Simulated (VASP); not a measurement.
Output of a VASP run:

File OUTCAR:
```
 ion  position               nearest neighbor table
   1  0.998  0.994  0.000-   2 2.43   2 2.44   3 2.44   3 2.47   3 2.47   3 2.48   2 2.50   2 2.50
                             4 2.60   4 2.61   4 2.64   4 2.66
   2  0.755  0.253  0.502-   1 2.43   1 2.44   1 2.50   1 2.50
   3  0.246  0.745  0.493-   1 2.44   1 2.47   1 2.47   1 2.48
   4  0.501  0.509  0.005-   1 2.60   1 2.61   1 2.64   1 2.66
  LATTYP: Found a body centered tetragonal cell.
 ALAT       =     3.7158400000
 C/A-ratio  =     1.7501049561
 Subroutine PRICEL returns:
 Original cell was already a primitive cell.
 Subroutine GETGRP returns: Found  1 space group operations
The static configuration has the point symmetry C_1 .
The dynamic configuration has the point symmetry C_1 .
The overall configuration has the point symmetry C_1 .
 Subroutine INISYM returns: Found  1 space group operations
 Subroutine IBZKPT returns following result:
 Found     76 irreducible k-points:

 Following reciprocal coordinates:
            Coordinates               Weight
  0.000000  0.000000  0.000000      1.000000
  0.200000  0.000000  0.000000      2.000000
  0.400000  0.000000  0.000000      2.000000
  0.000000  0.200000  0.000000      2.000000
  0.200000  0.200000  0.000000      2.000000
  0.400000  0.200000  0.000000      2.000000
 -0.400000  0.200000  0.000000      2.000000
 -0.200000  0.200000  0.000000      2.000000
  0.000000  0.400000  0.000000      2.000000
  0.200000  0.400000  0.000000      2.000000
  0.400000  0.400000  0.000000      2.000000
 -0.400000  0.400000  0.000000      2.000000
 -0.200000  0.400000 -0.000000      2.000000
  0.000000  0.000000  0.166667      2.000000
  0.200000  0.000000  0.166667      2.000000
  0.400000  0.000000  0.166667      2.000000
 -0.400000  0.000000  0.166667      2.000000
 -0.200000  0.000000  0.166667      2.000000
  0.000000  0.200000  0.166667      2.000000
  0.200000  0.200000  0.166667      2.000000
  0.400000  0.200000  0.166667      2.000000
 -0.400000  0.200000  0.166667      2.000000
 -0.200000  0.200000  0.166667      2.000000
  0.000000  0.400000  0.166667      2.000000
  0.200000  0.400000  0.166667      2.000000
  0.400000  0.400000  0.166667      2.000000
 -0.400000  0.400000  0.166667      2.000000
 -0.200000  0.400000  0.166667      2.000000
  0.000000 -0.400000  0.166667      2.000000
  0.200000 -0.400000  0.166667      2.000000
  0.400000 -0.400000  0.166667      2.000000
 -0.400000 -0.400000  0.166667      2.000000
 -0.200000 -0.400000  0.166667      2.000000
  0.000000 -0.200000  0.166667      2.000000
  0.200000 -0.200000  0.166667      2.000000
  0.400000 -0.200000  0.166667      2.000000
 -0.400000 -0.200000  0.166667      2.000000
 -0.200000 -0.200000  0.166667      2.000000
  0.000000  0.000000  0.333333      2.000000
  0.200000  0.000000  0.333333      2.000000
   k-points           NKPTS =     76   k-points in BZ     NKDIM =     76   number of bands    NBANDS=     24
   number of dos      NEDOS =    301   number of ions     NIONS =      4
   total plane-waves  NPLWV =  21952
   dimension x,y,z NGX =    28 NGY =   28 NGZ =   28
   dimension x,y,z NGXF=    56 NGYF=   56 NGZF=   56
   ions per type =               1   3
   PREC   = accura    normal or accurate (medium, high low for compatibility)
   ISTART =      0    job   : 0-new  1-cont  2-samecut
   ICHARG =      2    charge: 1-file 2-atom 10-const
   ISPIN  =      2    spin polarized calculation?
   LNONCOLLINEAR =      F non collinear calculations
   LSORBIT =      F    spin-orbit coupling
   INIWAV =      1    electr: 0-lowe 1-rand  2-diag
   ENCUT  =  400.0 eV  29.40 Ry    5.42 a.u.   6.82  6.82  6.82*2*pi/ulx,y,z
   NELM   =    100;   NELMIN=  2; NELMDL= -5     # of ELM steps
   EDIFF  = 0.1E-05   stopping-criterion for ELM
   LREAL  =      F    real-space projection
   NLSPLINE    = F    spline interpolate recip. space projectors
   LMAXMIX     =    6 max onsite mixed and CHGCAR
...
```

OSZICAR:
```
...
DAV:   8    -0.290699856132E+02    0.10745E-01   -0.13766E-01 11648   0.494E+00    0.829E+00
DAV:   9    -0.290590223259E+02    0.10963E-01   -0.55463E-02 11432   0.242E+00    0.208E+00
DAV:  10    -0.290556355154E+02    0.33868E-02   -0.32044E-02 11240   0.258E+00    0.423E-01
DAV:  11    -0.290560995935E+02   -0.46408E-03   -0.65916E-03 11128   0.559E-01    0.405E-01
DAV:  12    -0.290559645689E+02    0.13502E-03   -0.32114E-03 11048   0.303E-01    0.202E-01
DAV:  13    -0.290562259692E+02   -0.26140E-03   -0.19350E-03 10664   0.199E-01    0.151E-01
DAV:  14    -0.290565415116E+02   -0.31554E-03   -0.28805E-03 10528   0.209E-01    0.145E-01
DAV:  15    -0.290563334615E+02    0.20805E-03   -0.12202E-04  9560   0.748E-02    0.138E-01
DAV:  16    -0.290569764106E+02   -0.64295E-03   -0.47216E-03  9680   0.272E-01    0.139E-01
DAV:  17    -0.290572853407E+02   -0.30893E-03   -0.52358E-02  9680   0.857E-01    0.236E-01
DAV:  18    -0.290594782677E+02   -0.21929E-02   -0.10772E-02 10800   0.392E-01    0.177E-01
DAV:  19    -0.290556229102E+02    0.38554E-02   -0.42132E-02  9600   0.863E-01    0.201E-01
DAV:  20    -0.290592327727E+02   -0.36099E-02   -0.28168E-02  9296   0.729E-01    0.165E-01
DAV:  21    -0.290587171155E+02    0.51566E-03   -0.72612E-02 10416   0.104E+00    0.285E-01
DAV:  22    -0.290620059243E+02   -0.32888E-02   -0.10746E-03  9504   0.245E-01    0.136E-01
DAV:  23    -0.290617937464E+02    0.21218E-03   -0.28304E-02 10008   0.663E-01    0.179E-01
DAV:  24    -0.290629886948E+02   -0.11949E-02   -0.12607E-04  7656   0.130E-01    0.105E-01
DAV:  25    -0.290603327558E+02    0.26559E-02   -0.27512E-02  9600   0.690E-01    0.169E-01
DAV:  26    -0.290608291430E+02   -0.49639E-03   -0.34309E-03 11176   0.242E-01    0.123E-01
DAV:  27    -0.290596386701E+02    0.11905E-02   -0.91646E-03 10352   0.364E-01    0.140E-01
DAV:  28    -0.290593596053E+02    0.27906E-03   -0.44210E-03 10688   0.249E-01    0.128E-01
DAV:  29    -0.290584047965E+02    0.95481E-03   -0.69553E-03 10440   0.311E-01    0.140E-01
DAV:  30    -0.290593533764E+02   -0.94858E-03   -0.80841E-02  9528   0.118E+00    0.229E-01
DAV:  31    -0.290590824661E+02    0.27091E-03   -0.64073E-02 10648   0.978E-01    0.265E-01
DAV:  32    -0.290630116633E+02   -0.39292E-02   -0.75430E-04  8216   0.271E-01    0.961E-02
DAV:  33    -0.290628969188E+02    0.11474E-03   -0.13003E-03 10184   0.170E-01    0.854E-02
DAV:  34    -0.290631716551E+02   -0.27474E-03   -0.22509E-03  9424   0.217E-01    0.691E-02
DAV:  35    -0.290632990748E+02   -0.12742E-03   -0.10184E-03 11544   0.144E-01    0.446E-02
DAV:  36    -0.290633636987E+02   -0.64624E-04   -0.23681E-05  9688   0.502E-02    0.215E-02
DAV:  37    -0.290631968578E+02    0.16684E-03   -0.11172E-03  9528   0.145E-01    0.407E-02
DAV:  38    -0.290633420243E+02   -0.14517E-03   -0.55298E-04  8848   0.111E-01    0.248E-02
DAV:  39    -0.290633571704E+02   -0.15146E-04   -0.35153E-05  5656   0.258E-02    0.199E-02
DAV:  40    -0.290633713499E+02   -0.14179E-04   -0.66804E-05  5448   0.329E-02    0.186E-02
DAV:  41    -0.290633855894E+02   -0.14240E-04   -0.12884E-04  7592   0.454E-02    0.172E-02
DAV:  42    -0.290633951810E+02   -0.95916E-05   -0.35771E-05  4032   0.259E-02    0.126E-02
DAV:  43    -0.290634019226E+02   -0.67416E-05   -0.74028E-05  6136   0.344E-02    0.115E-02
DAV:  44    -0.290634068002E+02   -0.48776E-05   -0.57279E-05  4240   0.292E-02    0.984E-03
DAV:  45    -0.290634104106E+02   -0.36104E-05   -0.52743E-06  4776   0.138E-02    0.590E-03
DAV:  46    -0.290634103935E+02    0.17106E-07   -0.42789E-07  3848   0.814E-03
   1 F= -.29063410E+02 E0= -.29063410E+02  d E =-.100263E-12  mag=     4.0000
```

OUTCAR:
```
------------------------ aborting loop because EDIFF is reached ----------------------------------------
  FORCE on cell =-STRESS in cart. coord.  units (eV):
  Direction    XX          YY          ZZ          XY          YZ          ZX
  --------------------------------------------------------------------------------------
  Total       -4.3533726     -3.9748079     -3.9594301     -0.0054135      0.0661719     -0.0307325
  in kB     -155.3571721   -141.8474758   -141.2986923     -0.1931884      2.3614515     -1.0967378
  external PRESSURE =    -146.1677801 kB  Pullay stress =       0.0000000 kB
  volume of cell :       44.90
      direct lattice vectors                 reciprocal lattice vectors
    -1.857920000  1.857920000  3.251555000     0.000000000  0.269118154  0.153772580
     1.857920000 -1.857920000  3.251555000     0.269118154  0.000000000  0.153772580
     1.857920000  1.857920000 -3.251555000     0.269118154  0.269118154  0.000000000
 POSITION                                       TOTAL-FORCE (eV/Angst)
 -----------------------------------------------------------------------------------
     -0.00743      0.00762      6.47720        -0.055069     -0.019657      0.124113
     -0.00158      1.86541      1.64734         0.003684     -0.072675     -0.041174
      1.84314     -0.01080      1.61589         0.125252      0.095820     -0.040124
      0.02377     -0.00431      3.26580        -0.073867     -0.003488     -0.042816
 -----------------------------------------------------------------------------------
    total drift:                                0.000001      0.000254     -0.000650
  FREE ENERGIE OF THE ION-ELECTRON SYSTEM (eV)
  ---------------------------------------------------
  free  energy   TOTEN  =       -29.0634103935 eV

  energy  without entropy=      -29.0634103935  energy(sigma->0) =      -29.06341039

 total charge

# of ion       s       p       d       f       tot
--------------------------------------------------
    1        1.979   5.624   0.337   4.110  12.050
    2        1.773   4.381   0.000   0.000   6.154
    3        1.773   4.381   0.000   0.000   6.154
    4        1.772   4.366   0.000   0.000   6.138
--------------------------------------------------
tot          7.296  18.753   0.337   4.110  30.496

 magnetization (x)

# of ion       s       p       d       f       tot
--------------------------------------------------
    1       -0.015  -0.002   0.018   3.956   3.957
    2       -0.001  -0.026   0.000   0.000  -0.027
    3       -0.001  -0.026   0.000   0.000  -0.026
    4       -0.000  -0.029   0.000   0.000  -0.029
--------------------------------------------------
tot         -0.017  -0.083   0.018   3.956   3.874
```
(Selected blocks of OUTCAR.)

File POSCAR:
```
PmF3
1
   -1.8579200000     1.8579200000     3.2515550000
    1.8579200000    -1.8579200000     3.2515550000
    1.8579200000     1.8579200000    -3.2515550000
Pm F
1 3
Direct
 -0.0019330000  -0.0059830000   0.0000530000
  0.7553330000   0.2528920000   0.5015930000
  0.2455720000   0.7445030000   0.4931160000
  0.5010290000   0.5085880000   0.0052370000
```

Reconstruct the remaining input files.

Several could match; the one computed here: the input of the run itself, PBEsol GGA, plane waves, VASP's PBE PAW potentials (set 64).

File KPOINTS:
```
Automatic
0
G
 5 5 6
0 0 0
```

### INCAR
```
# general
SYSTEM =PmF3
PREC   =Accurate
ENCUT  =400   # plane-wave cut-off (eV)
LREAL  =F
LASPH  =T   # aspherical one-centre terms

# electronic loop
EDIFF  =1E-6   # SCF stop (eV)
NELM   =100   # most electronic steps
ALGO   =Normal
LMAXMIX=6

# smearing
ISMEAR =-1
SIGMA  =0.01

# functional
GGA    =PS

# spin
ISPIN  =2   # spin-polarised

# ions
ISIF   =2   # forces and stress, cell fixed

# output
LWAVE  =F
LCHARG =F
LORBIT =11   # lm-projected
```

POTCAR, in this order: Pm F (PBE.64 set). Program: vasp_std. The INCAR's line for the spin-polarised start is left out here.

At this cut-off the stress carries a Pulay error, which pulls relaxed volumes low. The run has a spin-polarised start. Other spin orders were not tried in this run.

The structure comes from a computed database's PmF3 entry; how it stands against other phases isn't given here. The cell was not relaxed at this level, atoms are displaced from their ideal sites.
